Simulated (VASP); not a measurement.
# LaYN2 (Pmmm) in VASP: single point with PBE

Aim: the single point of LaYN2 with PBE.

Everything below comes from runs of VASP 6.6.1. Logs are shortened: lines on timing, memory, paths and dates and some standing lists are left out, and cuts for length are marked.

### Step 1. The cell of the first run

Symmetry: Pmmm, No. 47, orthorhombic system. The conventional cell has a = 3.016 Å, b = 3.598 Å, c = 5.870 Å, α = 90.00°, β = 90.00°, γ = 90.00°. La (site symmetry mmm) is surrounded by 4 N at 2.09 Å. Y (site symmetry mmm) is surrounded by 8 N at 2.78 Å and 2 Y at 3.02 Å. N (site symmetry mm2) is surrounded by 2 La at 2.09 Å.

The cell was built by a generator and needn't be a form met in nature.

### Step 2. Single point, PBE (species swapped into the KAuO2 type (Pmmm, No. 47))

INCAR

```
SYSTEM = LaYN2
ALGO = Fast
EDIFF = 1E-6
ENCUT = 520
GGA = PE
ISIF = 2
ISMEAR = 0
LASPH = .TRUE.
LCHARG = .TRUE.
LELF = .TRUE.
LREAL = .FALSE.
LVHAR = .TRUE.
LWAVE = .FALSE.
NBANDS = 24
NELM = 100
PREC = Accurate
SIGMA = 0.1
```

KPOINTS

```
k-points
0
G
  6 6 4
  0 0 0
```

POSCAR

```
LaYN2
1.0
    3.0155500900      0.0000000000      0.0000000000
    0.0000000000      3.5975862900      0.0000000000
    0.0000000000      0.0000000000      5.8695346900
La Y N
1 1 2
Direct
    0.0000000000      0.0000000000      0.0000000000
    0.0000000000      0.5000000000      0.5000000000
    0.5000000000      0.0000000000      0.2469999900
    0.5000000000      0.0000000000      0.7530000100
```

Potentials or basis: VASP PAW PBE potentials, release 64 (La, Y_sv, N).

Command:

```sh
$ cat potpaw_PBE.64/La/POTCAR potpaw_PBE.64/Y_sv/POTCAR potpaw_PBE.64/N/POTCAR > POTCAR
$ mpirun -np 1 vasp_std > vasp.out
```

OUTCAR:

```text
SYSTEM = LaYN2
   EDIFF = 1E-6
   ENCUT = 520
   GGA = PE
   ISIF = 2
   ISMEAR = 0
   LASPH = .TRUE.
   LREAL = .FALSE.
   NELM = 100
   PREC = Accurate

 ion  position               nearest neighbor table
   1  0.000  0.000  0.000-   3 2.09   4 2.09   3 2.09   4 2.09   2 3.44   2 3.44   2 3.44   2 3.44

   2  0.000  0.500  0.500-   3 2.78   4 2.78   3 2.78   4 2.78   3 2.78   4 2.78   3 2.78   4 2.78
                             1 3.44   1 3.44   1 3.44   1 3.44
   3  0.500  0.000  0.247-   1 2.09   1 2.09   2 2.78   2 2.78   2 2.78   2 2.78
   4  0.500  0.000  0.753-   1 2.09   1 2.09   2 2.78   2 2.78   2 2.78   2 2.78

  LATTYP: Found a simple orthorhombic cell.
 ALAT       =     3.0155500900
 B/A-ratio  =     1.1930116173
 C/A-ratio  =     1.9464225481

  Lattice vectors:

 A1 = (   3.0155500900,   0.0000000000,   0.0000000000)
 A2 = (   0.0000000000,   3.5975862900,   0.0000000000)
 A3 = (   0.0000000000,   0.0000000000,   5.8695346900)

Analysis of symmetry for initial positions (statically):
=====================================================================
 Subroutine PRICEL returns:
 Original cell was already a primitive cell.

 Routine SETGRP: Setting up the symmetry group for a
 simple orthorhombic supercell.

 Subroutine GETGRP returns: Found  8 space group operations
 (whereof  8 operations were pure point group operations)
 out of a pool of  8 trial point group operations.

The static configuration has the point symmetry D_2h.

Analysis of symmetry for dynamics (positions and initial velocities):
=====================================================================
 Subroutine PRICEL returns:
 Original cell was already a primitive cell.

 Routine SETGRP: Setting up the symmetry group for a
 simple orthorhombic supercell.

 Subroutine GETGRP returns: Found  8 space group operations
 (whereof  8 operations were pure point group operations)
 out of a pool of  8 trial point group operations.

The dynamic configuration has the point symmetry D_2h.

 Subroutine INISYM returns: Found  8 space group operations
 (whereof  8 operations are pure point group operations),
 and found     1 'primitive' translations

[... 96 lines left out ...]
   ENCUT  =  520.0 eV  38.22 Ry    6.18 a.u.   5.61  6.69 10.91*2*pi/ulx,y,z
   NELM   =    100;   NELMIN=  2; NELMDL= -5     # of ELM steps
   EDIFF  = 0.1E-05   stopping-criterion for ELM
   LREAL  =      F    real-space projection
   EDIFFG = 0.1E-04   stopping-criterion for IOM
   NSW    =      0    number of steps for IOM
   IBRION =     -1    ionic relax: 0-MD 1-quasi-New 2-CG
   NFREE  =      0    steps in history (QN), initial steepest desc. (CG)
   ISIF   =      2    stress and relaxation
   ISYM   =      2    0-nonsym 1-usesym 2-fastsym
   POTIM  = 0.5000    time-step for ionic-motion
   TEBEG  =    0.0;   TEEND  =   0.0 temperature during run
   PSTRESS=    0.0 pullay stress
   NELECT =      32.0000    total number of electrons
   NUPDOWN=      -1.0000    fix difference up-down
   EMIN   =  10.00;   EMAX   =-10.00  energy-range for DOS
   EFERMI =   0.00;   METHOD = LEGACY
   ISMEAR =     0;   SIGMA  =   0.10  broadening in eV -4-tet -1-fermi 0-gaus
   EFERMI_NEDOS =   21; number of points for ismear=-14 and -15
   IALGO  =     68    algorithm
   IMIX   =      4    mixing-type and parameters
     AMIX     =   0.40;   BMIX     =  1.00
     AMIX_MAG =   1.60;   BMIX_MAG =  1.00
  volume/ion in A,a.u.               =      15.92       107.43
  Fermi-wavevector in a.u.,A,eV,Ry     =   1.301560  2.459593 23.049080  1.694060
  Thomas-Fermi vector in A             =   2.432686
   LORBIT       =      0    0 simple, 1 ext, 2 COOP (PROOUT), +10 PAW based schemes
   GGA     = PE    functional components
   LHFCALC =     F    Hartree Fock is set to
   AEXX    =    0.0000 exact exchange contribution
   IVDW    =     0    specifies the selected vdW correction
   LEPSILON=     F    determine dielectric tensor
   LRPA    =     F    only Hartree local field effects (RPA)
 non-spin polarized calculation
 RMM-DIIS sequential band-by-band and
 Gauss-broadening in eV      SIGMA  =   0.10
  energy-cutoff  :      520.00
  volume of cell :       63.68
 maximum number of plane-waves:      1746
 NGX is ok and might be reduce to    24
   NGX = 11   NGY = 13   NGZ = 21

 number of electron      32.0000003 magnetization

 Free energy of the ion-electron system (eV)
  ---------------------------------------------------
  ext. energy  EPLUGINS =         0.00000000
  ---------------------------------------------------
  free energy    TOTEN  =       -27.41308307 eV

  energy without entropy =      -27.40333891  energy(sigma->0) =      -27.40821099

 E-fermi :   7.6493     XC(G=0): -11.0008

 val. band max:        7.6316508551   @ k =   0.1667   0.1667   0.2500
 cond. band min:       7.6643810218   @ k =   0.5000   0.0000   0.0000
 fundamental gap:      0.0327301667
 Fermi energy:         7.6493135956

 k-point     1 :       0.0000    0.0000    0.0000
  band No.  band energies     occupation
      1     -35.4311      2.00000
      2     -23.4444      2.00000
      3     -15.6201      2.00000
      4     -15.1561      2.00000
      5     -14.7923      2.00000
      6     -10.4647      2.00000
[... 637 lines left out ...]
     23      12.9989      0.00000
     24      13.6019      0.00000

 [... further k-points ...]

------------------------ aborting loop because EDIFF is reached ----------------------------------------

  FORCE on cell =-STRESS in cart. coord.  units (eV):
  Direction    XX          YY          ZZ          XY          YZ          ZX
  --------------------------------------------------------------------------------------
  -------------------------------------------------------------------------------------
  Total       23.2659285     -4.2633265     15.1705377      0.0000000      0.0000000      0.0000000
  in kB      585.3957054   -107.2698661    381.7069935      0.0000000      0.0000000      0.0000000
  external PRESSURE =     286.6109442 kB  Pullay stress =       0.0000000 kB

 VOLUME and BASIS-vectors are now :
 -----------------------------------------------------------------------------
  energy-cutoff  :      520.00
  volume of cell :       63.68
      direct lattice vectors                 reciprocal lattice vectors
     3.015550090  0.000000000  0.000000000     0.331614455  0.000000000  0.000000000
     0.000000000  3.597586290  0.000000000     0.000000000  0.277964146  0.000000000
     0.000000000  0.000000000  5.869534690     0.000000000  0.000000000  0.170371256

 POSITION                                       TOTAL-FORCE (eV/Angst)
 -----------------------------------------------------------------------------------
      0.00000      0.00000      0.00000         0.000000      0.000000      0.000000
      0.00000      1.79879      2.93477         0.000000      0.000000      0.000000
      1.50778      0.00000      1.44978         0.000000      0.000000      6.318565
      1.50778      0.00000      4.41976        -0.000000      0.000000     -6.318565
 -----------------------------------------------------------------------------------
    total drift:                                0.000000      0.000000      0.000000

  FREE ENERGIE OF THE ION-ELECTRON SYSTEM (eV)
  ---------------------------------------------------
  free  energy   TOTEN  =       -27.4130830734 eV

  energy  without entropy=      -27.4033389129  energy(sigma->0) =      -27.40821099
```

Wall time 7.8 min (1 thread of AMD EPYC 7R43 (Zen 3), shared host); peak memory 0.25 GiB.

Results:

| Quantity | Value |
| --- | --- |
| Free energy | -27.4131 eV |
| Pressure | 28.7 GPa |
| Largest force | 6.319 eV/Å |
| Band gap on the k mesh | none (metal or under the smearing width) |

Forces on the atoms (eV/Å):
```
La   0.000  0.000  0.000
Y    0.000  0.000  0.000
N    0.000  0.000  6.319
N    0.000  0.000 -6.319
```

Caveat: the pressure on the cell as given is tens of GPa; forces of over 1 eV/Å show positions far from the minimum, so gaps and moduli don't describe the material at rest. Spin-orbit coupling is left out, which matters for the levels of La.
